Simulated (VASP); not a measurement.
# 1T-HfTe2 monolayer and its bilayer, part 2 of 2

What are the lattice, gap and band positions of 1T-HfTe2 monolayer, and what does a second sheet change?

VASP 6.6.1, plane waves and PAW; the level of theory is named at each step.

So far. Step 13 (A rigid stacking): Energy at zero smearing: -39.55607 eV. Step 14 (Relaxing the bilayer): The run ended after 17 ionic steps, 0.002 eV below its first step, once the forces on the free atoms met EDIFFG = -0.015.

### Step 15. Levels and bands of the bilayer

The same static run as for one sheet shows what the neighbour does to the levels.

Contents of INCAR:

```
SYSTEM = HfTe2
PREC = Normal
ENCUT = 350
EDIFF = 1E-06
NELM = 120
ISMEAR = 0
SIGMA = 0.03
LREAL = .FALSE.
ALGO = Fast
GGA = PE
IVDW = 12
NBANDS = 22
LASPH = .TRUE.
LORBIT = 11
LWAVE = .FALSE.
LCHARG = .FALSE.
KPAR = 4
IDIPOL = 3
LDIPOL = .TRUE.
DIPOL = 0.5 0.5 0.5
LVHAR = .TRUE.
LVACPOTAV = .TRUE.
NEDOS = 1500
```

Contents of POSCAR:

```
HfTe2
1.0
    3.9108628569      0.0000000000      0.0000000000
   -1.9554314285      3.3869065848      0.0000000000
    0.0000000000      0.0000000000     27.2175538192
Hf Te
2 4
Direct
    0.0000000000      0.0000000000      0.3792993781
    0.0000000000      0.0000000000      0.6207006219
    0.3333333300      0.6666666700      0.3137593629
    0.6666666700      0.3333333300      0.4443905846
    0.3333333300      0.6666666700      0.5556094154
    0.6666666700      0.3333333300      0.6862406371
```

Contents of KPOINTS:

```
Automatic mesh
0
Gamma
9 9 1
0 0 0
```

Contents of KPOINTS_OPT:

```
Line mode
14
Line-mode
Reciprocal
  0.00000000   0.00000000   0.00000000 GAMMA
  0.50000000   0.00000000   0.00000000 M

  0.50000000   0.00000000   0.00000000 M
  0.33333333   0.33333333   0.00000000 K

  0.33333333   0.33333333   0.00000000 K
  0.00000000   0.00000000   0.00000000 GAMMA
```

The projector-augmented-wave data sets are Hf and Te (PBE family, release 64).

Run with:

```bash
$ mpirun -np 4 vasp_std
```

The job ended after 75 s (4 MPI ranks of AMD EPYC 7R43, shared host; peak memory 0.94 GiB).

Numbers from this step:

- electronic cycles: 27
- Fermi energy: 0.3364 eV
- vacuum levels: 5.163, 5.163 eV
- work functions of the upper and lower face: 4.827, 4.827 eV

Electronic bands along the path, in eV, zero at the Fermi level; # counts the bands kept:

| point | #9 | #10 | #11 | #12 | #13 | #14 | #15 | #16 |
| --- | --- | --- | --- | --- | --- | --- | --- | --- |
| Γ | 0.40 | 0.40 | 0.56 | 0.56 | 0.93 | 1.01 | 1.01 | 1.03 |
| 0.46 of the way | -1.31 | -0.78 | -0.69 | -0.60 | 0.47 | 0.58 | 1.91 | 2.08 |
| M | -2.06 | -1.40 | -1.08 | -0.82 | -0.06 | 0.09 | 2.61 | 2.61 |
| 0.54 of the way | -2.35 | -2.08 | -1.98 | -1.66 | 0.91 | 1.21 | 2.41 | 2.45 |
| K | -2.29 | -2.29 | -2.01 | -2.01 | 1.65 | 1.72 | 1.95 | 1.95 |
| 0.54 of the way | -1.54 | -1.50 | -1.14 | -0.76 | 0.97 | 1.13 | 1.56 | 1.72 |
| Γ | 0.40 | 0.40 | 0.56 | 0.56 | 0.93 | 1.01 | 1.01 | 1.03 |

Of the projections kept (Hf, Te), the largest for each band there; the rest of the weight can lie on other orbitals:

| point | #9 | #10 | #11 | #12 | #13 | #14 | #15 | #16 |
| --- | --- | --- | --- | --- | --- | --- | --- | --- |
| Γ | Te 0.94 | Te 0.94 | Te 0.94 | Te 0.94 | Hf 0.89 | Hf 0.95 | Hf 0.95 | Hf 0.95 |
| M | Hf 0.51 | Te 0.80 | Te 0.83 | Te 0.84 | Hf 0.84 | Hf 0.80 | Hf 0.99 | Hf 0.99 |
| K | Te 0.64 | Te 0.64 | Te 0.62 | Te 0.62 | Hf 0.96 | Hf 0.97 | Hf 0.84 | Hf 0.84 |
| Γ | Te 0.94 | Te 0.94 | Te 0.94 | Te 0.94 | Hf 0.89 | Hf 0.95 | Hf 0.95 | Hf 0.95 |

The planar average of the electrostatic potential oscillates, so the rows of the table below give means over windows of 1 Å about each position, cut where the curve ends. Its maxima inside the range that stand out by 2 % of the span (Å: eV): 9.5: -3.79, 11.1: -3.98, 13.6: 3.27, 16.1: -3.98, 17.7: -3.79. Its minima: 8.5: -14.1, 10.4: -6.10, 12.1: -14.3, 15.1: -14.3, 16.8: -6.10, 18.7: -14.1.

Zero at the Fermi level. The planar average of the electrostatic potential by height; means over each step:

height (Å), planar average of the electrostatic potential (eV) and a bar from the least value:
```
        0        4.8 ##############################
        1        4.8 ##############################
        2        4.8 ##############################
        3        4.8 ##############################
        4        4.8 ##############################
        5        4.8 ##############################
        6        4.8 ##############################
        7        3.9 ############################
        8       -6.6 ##########
        9       -9.7 #####
       10       -5.1 #############
       11       -5.2 #############
       12      -12.3 
       13       -1.2 ###################
       14        1.1 ########################
       15      -11.8 #
       16       -6.1 ###########
       17       -5.5 ############
       18       -7.5 ########
       19       -9.7 #####
       20        3.0 ###########################
       21        4.7 ##############################
       22        4.8 ##############################
       23        4.8 ##############################
       24        4.8 ##############################
       25        4.8 ##############################
       26        4.8 ##############################
       27        4.8 ##############################
```

Density of states in the PAW spheres, an atom over height of the layer and energy from the Fermi level.

Ten even steps from '_' (0.00 states/eV) to '@' (1.25 states/eV), each cell a mean:
```
__--____--__
__--____--__
..________..
--::----::--
--::----::--
++========++
**@@****@@**
**@@****@@**
--==----==--
----::::----
----::::----
--========--
..::::::::..
..--::::--..
__..____..__
____________
____________
____________
____________
____________
____________
____________
```
Columns: height of the layer (Å) from 8.5 to 18.7 (not evenly spaced); rows upwards: energy from the Fermi level (eV) from -7.9 to 0.5.

The map of layer states is cut here 0.5 eV above the Fermi level, so it leaves out the states above that.

The vacuum level lies 4.83 eV above the Fermi level at the upper face; both faces agree, as the slab has next to no dipole.

The program found no field-free point at its default tolerance, but its printed level agrees with the flat part of the planar average.

On this mesh the fine structure of the density of states is sampling noise, and high empty states may be cut by the number of bands.

### Step 16. Derived quantities

This step: monolayer and bilayer, PBE + D3(BJ); plane waves and PAW (VASP 6.6.1).

No new run; the numbers come from the runs before.

Numbers from this step:

- polarisability per area of the slab or monolayer: 0.4843 Å
- gap with spin orbit: 0 eV
- binding energy: -31.00 meV/Å²
- interlayer gap: 3.027 Å
- bilayer gap: 0 eV
- bilayer level below vacuum: 4.827 eV
- lattice a: 3.911 Å
- lattice b: 3.911 Å
- thickness: 3.559 Å
- monolayer gap: 0 eV

VASP counts both for electrons: a positive EFIELD is a field along -c, and a positive dipole, in electrons times A, points along -c. Field, by row:

| EFIELD (eV/Å) | dipole along z of the monolayer (e Å) | energy change of the monolayer (eV) |
| --- | --- | --- |
| -0.1 | -0.04458 | -0.002231 |
| 0 | 0 | 0 |
| 0.1 | 0.04452 | -0.00223 |

Rigid sheets, 3.1 Å apart. Stackings, by row:

| stacking | energy above the lowest (meV/Å²) |
| --- | --- |
| same orientation, shift 0.00 0.00 | 0 |
| turned by 180 degrees, shift 0.33 0.67 | 3.176 |
| same orientation, shift 0.67 0.33 | 4.936 |
| turned by 180 degrees, shift 0.00 0.00 | 29.47 |
| same orientation, shift 0.33 0.67 | 29.95 |

The polarisability is the slope of the dipole against the field, as a volume for each unit of area.

### Step 17. Outcome

| Quantity | Value |
| --- | --- |
| lattice a | 3.91 Å |
| monolayer gap | 0 eV |
| gap with spin orbit | 0 eV |
| binding energy | -31.0 meV/Å² |
| interlayer gap | 3.03 Å |
| bilayer gap | 0 eV |
| polarisability per area of the slab or monolayer | 0.484 Å |

In words: The monolayer relaxes to a = 3.911 Å and has no gap. The work function is 4.76 eV at both faces. Of 5 rigid stackings the lowest has the upper sheet in the same orientation and shifted by (0.00, 0.00) in cell vectors, and the highest lies 29.9 meV/Å² above it. Relaxed, the sheets lie 3.03 Å apart and bind by 31.0 meV/Å². All runs are without spin polarisation. The bilayer keeps the monolayer's lattice, and only high-symmetry stackings were tried. Levels against the vacuum, binding and the bilayer's gap are without spin-orbit coupling. The smallest cell can't hold a superstructure such as a charge-density wave.

[Lines on the potential files, build, host, timing and source positions are cut from VASP's logs without a mark.]

[Logs are printed without paths, hosts, clocks, repeated set-up lines and the standing remarks that a program may print on its own settings, such as how far it seeks lower states.]

[Hosts, paths, dates, database ids (printed as entryN), source tags and the programs' standing remarks are cut or masked in the printed files.]

[Runs that stopped without an error message from VASP are left out.]

[In band tables of VASP the shares of atoms and orbitals are scaled to a sum of 1 inside the atoms' spheres.]
